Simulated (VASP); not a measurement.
Computed with PBE GGA with D3 dispersion (Becke-Johnson damping), VASP's PBE PAW potentials (set 64) (plane waves; VASP 6.6.1).

VASP ran on this input.

INCAR:
```
# general
SYSTEM  = MoTe2 on Ti
PREC    = Normal
ENCUT   = 350
LREAL   = Auto
LASPH   = .TRUE.
SYMPREC = 1E-4

# electronic loop
EDIFF   = 1E-6
NELM    = 100
NELMIN  = 4
ALGO    = Normal
LMAXMIX = 4

# smearing
ISMEAR  = 1
SIGMA   = 0.1

# functional
GGA     = PE
IVDW    = 12

# output
LWAVE   = .FALSE.
LCHARG  = .FALSE.
LORBIT  = 11
LVHAR   = .TRUE.

# other
LDIPOL  = .TRUE.
IDIPOL  = 3
DIPOL   = 0.5 0.5 0.5
```

### KPOINTS
```
Automatic mesh
0
Gamma
5 5 1
0 0 0
```

**POSCAR**
```
MoTe2 on Ti
6.0968190
  1.0000000000   0.0000000000   0.0000000000
 -0.4999999180   0.8660253814   0.0000000000
  0.0000000000   0.0000000000   4.6781247729
Ti Te Mo
16 6 3
Cartesian
  0.2507699214   0.1367414211   1.3299031689
  0.2285956431   0.1225024104   2.0355963513
  0.0000005273   0.2886748385   1.6612097186
  0.0000005273   0.2886748385   2.3839873290
  0.0061930534   0.5818159519   1.3299031689
  0.0296115360   0.5697319705   2.0355963513
 -0.2411467994   0.7107745787   1.6674139960
 -0.2416561637   0.6944843188   2.3690582582
  0.7430356072   0.1474688745   1.3299031689
  0.7417914028   0.1737918666   2.0355963513
  0.4861233179   0.2864647086   1.6674139960
  0.4722702208   0.2950509596   2.3690582582
  0.4999995547   0.5773505430   1.3362511330
  0.4999995547   0.5773505430   2.0276816210
  0.2550251455   0.7348106095   1.6674139960
  0.2693876069   0.7425146184   2.3690582582
  0.1655233207   0.5742283041   3.3709356415
  0.1635502328   0.5715330355   2.7710687891
  0.6699420825   0.2892458885   3.3709356415
  0.6732627974   0.2888847789   2.7710687891
  0.1645346788   0.0025511888   3.3709356415
  0.1631870518   0.0056075671   2.7710687891
  0.3393662771   0.2875813619   3.0753708103
  0.3293697282   0.8613476052   3.0753708103
 -0.1687358412   0.5831217957   3.0753708103
```

POTCAR, in this order: Ti Te Mo (PBE.64 set). Program: vasp_std. Read from the step before: WAVECAR.

The resulting files:

### OUTCAR
```
 ion  position               nearest neighbor table
   1  0.330  0.158  0.284-  11 2.67   3 2.70   7 2.72   5 3.00   9 3.00  13 3.01  13 3.09   5 3.10
                             9 3.10
   2  0.299  0.141  0.435-   8 2.72  12 2.73   4 2.74   7 2.82   3 2.86  14 2.87  11 2.92   6 2.98
                            10 2.98   6 3.14  10 3.14
   3  0.167  0.333  0.355-   1 2.70   5 2.70   9 2.70   2 2.86   6 2.86  10 2.86   7 2.96  11 2.96
                            15 2.96   7 3.13  11 3.13  15 3.13
   4  0.167  0.333  0.510-   2 2.74   6 2.74  10 2.74   8 2.88  12 2.88  16 2.88  22 3.09  18 3.09
                            20 3.09
   5  0.342  0.672  0.284-   7 2.67   3 2.70  15 2.72   1 3.00   9 3.00  13 3.01  13 3.09   1 3.10
                             9 3.10
   6  0.359  0.658  0.435-  16 2.72   8 2.73   4 2.74  15 2.82   3 2.86  14 2.87   7 2.92   2 2.98
                            10 2.98   2 3.14  10 3.14
   7  0.169  0.821  0.356-   5 2.67  13 2.69   1 2.72   2 2.82  14 2.82   6 2.92   3 2.96  15 3.03
                            11 3.03  15 3.08  11 3.08   3 3.13
   8  0.159  0.802  0.506-  14 2.71   2 2.72   6 2.73  22 2.74   4 2.88  16 3.00  12 3.00  16 3.13
                            12 3.13
   9  0.828  0.170  0.284-  15 2.67   3 2.70  11 2.72   1 3.00   5 3.00  13 3.01  13 3.09   1 3.10
                             5 3.10
  10  0.842  0.201  0.435-  12 2.72  16 2.73   4 2.74  11 2.82   3 2.86  14 2.87  15 2.92   2 2.98
                             6 2.98   2 3.14   6 3.14
  11  0.652  0.331  0.356-   1 2.67  13 2.69   9 2.72  10 2.82  14 2.82   2 2.92   3 2.96  15 3.03
                             7 3.03  15 3.08   7 3.08   3 3.13
  12  0.643  0.341  0.506-  14 2.71  10 2.72   2 2.73  20 2.74   4 2.88  16 3.00   8 3.00  16 3.13
                             8 3.13
  13  0.833  0.667  0.286-  15 2.69  11 2.69   7 2.69   9 3.01   5 3.01   1 3.01   9 3.09   5 3.09
                             1 3.09
  14  0.833  0.667  0.433-  16 2.71  12 2.71   8 2.71  15 2.82  11 2.82   7 2.82  10 2.87   6 2.87
                             2 2.87
  15  0.679  0.848  0.356-   9 2.67  13 2.69   5 2.72   6 2.82  14 2.82  10 2.92   3 2.96  11 3.03
                             7 3.03  11 3.08   7 3.08   3 3.13
  16  0.698  0.857  0.506-  14 2.71   6 2.72  10 2.73  18 2.74   4 2.88  12 3.00   8 3.00  12 3.13
                             8 3.13
  17  0.497  0.663  0.721-  24 2.70  25 2.72  23 2.72  21 3.49  19 3.49  19 3.53  21 3.53  21 3.54
                            19 3.54  18 3.66
  18  0.494  0.660  0.592-  16 2.74  25 2.75  24 2.75  23 2.75   4 3.09  22 3.45  20 3.45  20 3.55
                            22 3.55  22 3.56  20 3.56  17 3.66
  19  0.837  0.334  0.721-  23 2.70  24 2.72  25 2.72  21 3.49  17 3.49  17 3.53  21 3.53  17 3.54
                            21 3.54  20 3.66
  20  0.840  0.334  0.592-  12 2.74  24 2.75  23 2.75  25 2.75   4 3.09  22 3.45  18 3.45  18 3.55
                            22 3.55  18 3.56  22 3.56  19 3.66
  21  0.166  0.003  0.721-  25 2.70  23 2.72  24 2.72  19 3.49  17 3.49  19 3.53  17 3.53  17 3.54
                            19 3.54  22 3.66
  22  0.166  0.006  0.592-   8 2.74  23 2.75  25 2.75  24 2.75   4 3.09  20 3.45  18 3.45  20 3.55
                            18 3.55  18 3.56  20 3.56  21 3.66
  23  0.505  0.332  0.657-  19 2.70  21 2.72  17 2.72  22 2.75  20 2.75  18 2.75  24 3.48  25 3.48
  LATTYP: Found a hexagonal cell.
 ALAT       =     6.0968190000
 C/A-ratio  =     4.6781247729
 Subroutine PRICEL returns:
 Original cell was already a primitive cell.
 Subroutine GETGRP returns: Found  3 space group operations
The static configuration has the point symmetry C_1 .
 The point group associated with its full space group is C_3 .
The dynamic configuration has the point symmetry C_1 .
 Subroutine INISYM returns: Found  3 space group operations
 Subroutine IBZKPT returns following result:
 Found      5 irreducible k-points:

 Following reciprocal coordinates:
            Coordinates               Weight
  0.000000  0.000000  0.000000      1.000000
  0.200000  0.000000  0.000000      6.000000
  0.400000  0.000000  0.000000      6.000000
  0.200000  0.200000  0.000000      6.000000
  0.400000  0.200000  0.000000      6.000000
   k-points           NKPTS =      5   k-points in BZ     NKDIM =      5   number of bands    NBANDS=     72
   number of dos      NEDOS =    301   number of ions     NIONS =     25
   total plane-waves  NPLWV = 109760
   dimension x,y,z NGX =    28 NGY =   28 NGZ =  140
   dimension x,y,z NGXF=    56 NGYF=   56 NGZF=  280
   ions per type =              16   6   3
   PREC   = normal    normal or accurate (medium, high low for compatibility)
   ISTART =      1    job   : 0-new  1-cont  2-samecut
   ICHARG =      0    charge: 1-file 2-atom 10-const
...
```

OSZICAR:
```
       N       E                     dE             d eps       ncg     rms          rms(c)
DAV:   1    -0.172234989721E+03   -0.17223E+03   -0.23343E-02  1304   0.348E-01    0.378E-01
DAV:   2    -0.173751231431E+03   -0.15162E+01   -0.79095E+00  1320   0.616E+00    0.925E+00
DAV:   3    -0.172207475876E+03    0.15438E+01   -0.87534E+00  1304   0.581E+00    0.340E-01
DAV:   4    -0.172231033652E+03   -0.23558E-01   -0.23227E-01  1144   0.111E+00    0.305E-01
DAV:   5    -0.172232370184E+03   -0.13365E-02   -0.31825E-02  1056   0.476E-01    0.278E-01
DAV:   6    -0.172231175742E+03    0.11944E-02   -0.13895E-02  1056   0.341E-01    0.115E-01
DAV:   7    -0.172231050600E+03    0.12514E-03   -0.18183E-03  1096   0.111E-01    0.695E-02
DAV:   8    -0.172230965593E+03    0.85007E-04   -0.23842E-04  1240   0.473E-02    0.499E-02
DAV:   9    -0.172230955384E+03    0.10209E-04   -0.66204E-05  1104   0.222E-02    0.421E-02
DAV:  10    -0.172230948267E+03    0.71172E-05   -0.97434E-05  1048   0.262E-02    0.336E-02
DAV:  11    -0.172230943042E+03    0.52249E-05   -0.63685E-05   992   0.212E-02    0.256E-02
DAV:  12    -0.172230936896E+03    0.61455E-05   -0.33301E-05   984   0.168E-02    0.202E-02
DAV:  13    -0.172230930586E+03    0.63101E-05   -0.32099E-05  1096   0.157E-02    0.919E-03
DAV:  14    -0.172230930700E+03   -0.11401E-06   -0.59531E-06   864   0.765E-03
   1 F= -.18491604E+03 E0= -.18491803E+03  d E =0.595076E-02
```

**OUTCAR**
```
------------------------ aborting loop because EDIFF is reached ----------------------------------------
 Edisp (eV)  -12.68511
  FORCE on cell =-STRESS in cart. coord.  units (eV):
  Direction    XX          YY          ZZ          XY          YZ          ZX
  --------------------------------------------------------------------------------------
  Total     -21.04956   -21.04956    -1.14964    -0.00000     0.00000     0.00000
  in kB     -36.73172   -36.73172    -2.00614    -0.00000     0.00000     0.00000
  external pressure =      -25.16 kB  Pullay stress =        0.00 kB
  volume of cell :      918.15
      direct lattice vectors                 reciprocal lattice vectors
     6.096819000  0.000000000  0.000000000     0.164019959  0.094696954  0.000000000
    -3.048409000  5.280000000  0.000000000     0.000000000  0.189393939  0.000000000
     0.000000000  0.000000000 28.521680000     0.000000000  0.000000000  0.035061048
 POSITION                                       TOTAL-FORCE (eV/Angst)
 -----------------------------------------------------------------------------------
      1.52890      0.83369      8.10818        -0.023641     -0.033052     -0.005830
      1.39371      0.74688     12.41066         0.024550     -0.035170     -0.006051
      0.00000      1.76000     10.12809         0.000000      0.000000      0.001282
      0.00000      1.76000     14.53474         0.000000      0.000000     -0.004099
      0.03776      3.54723      8.10818         0.040444     -0.003948     -0.005830
      0.18054      3.47355     12.41066         0.018183      0.038846     -0.006051
     -1.47023      4.33346     10.16592        -0.006628     -0.030455      0.028981
     -1.47333      4.23415     14.44372         0.037170      0.007840     -0.000665
      4.53015      0.89909      8.10818        -0.016803      0.037000     -0.005830
      4.52257      1.05958     12.41066        -0.042733     -0.003676     -0.006051
      2.96381      1.74652     10.16592        -0.023061      0.020967      0.028981
      2.87935      1.79887     14.44372        -0.011795     -0.036110     -0.000665
      3.04841      3.52000      8.14688         0.000000      0.000000     -0.025444
      3.04841      3.52000     12.36241         0.000000      0.000000      0.010698
      1.55484      4.48001     10.16592         0.029688      0.009487      0.028981
      1.64241      4.52698     14.44372        -0.025375      0.028270     -0.000665
      1.00917      3.50097     20.55198         0.019481      0.025528     -0.051262
      0.99714      3.48453     16.89470        -0.021698     -0.038985      0.003064
      4.08452      1.76348     20.55198        -0.031848      0.004107     -0.051262
      4.10476      1.76128     16.89470         0.044611      0.000701      0.003064
      1.00314      0.01555     20.55198         0.012367     -0.029635     -0.051262
      0.99492      0.03419     16.89470        -0.022913      0.038284      0.003064
      2.06905      1.75333     18.74998         0.010111      0.009003      0.037618
      2.00811      5.25148     18.74998         0.002741     -0.013258      0.037618
     -1.02875      3.55519     18.74998        -0.012852      0.004255      0.037618
 -----------------------------------------------------------------------------------
    total drift:                                0.000024      0.000004      0.067350
  FREE ENERGIE OF THE ION-ELECTRON SYSTEM (eV)
  ---------------------------------------------------
  free  energy   TOTEN  =      -184.9160449083 eV

  energy  without entropy=     -184.9219956654  energy(sigma->0) =     -184.91802849

 total charge

# of ion       s       p       d       tot
------------------------------------------
    1        0.544   0.420   2.343   3.306
    2        0.543   0.597   2.375   3.514
    3        0.550   0.605   2.392   3.546
    4        0.510   0.476   2.444   3.430
    5        0.544   0.420   2.343   3.306
    6        0.543   0.597   2.375   3.514
    7        0.553   0.603   2.397   3.553
    8        0.512   0.514   2.415   3.441
    9        0.544   0.420   2.343   3.306
   10        0.543   0.597   2.375   3.514
   11        0.553   0.603   2.397   3.553
   12        0.512   0.514   2.415   3.441
   13        0.544   0.422   2.345   3.311
   14        0.563   0.616   2.410   3.590
   15        0.553   0.603   2.397   3.553
   16        0.512   0.514   2.415   3.441
   17        1.384   1.974   0.062   3.420
   18        1.359   1.998   0.093   3.450
   19        1.384   1.974   0.062   3.420
   20        1.359   1.998   0.093   3.450
   21        1.384   1.974   0.062   3.420
   22        1.359   1.998   0.093   3.450
   23        0.346   0.414   4.396   5.156
   24        0.346   0.414   4.396   5.156
   25        0.346   0.414   4.396   5.156
--------------------------------------------------
tot         17.885  21.679  51.834  91.398
```
(Selected blocks of OUTCAR.)

This is a single-point run at fixed positions: the electronic loop converged, and forces of up to 0.06 eV/Å remain on the atoms.

The cell is a stack of two materials on one in-plane lattice. The titanium is stretched in the plane to fit the MoTe2, so the in-plane stress is large and the energy includes this strain.
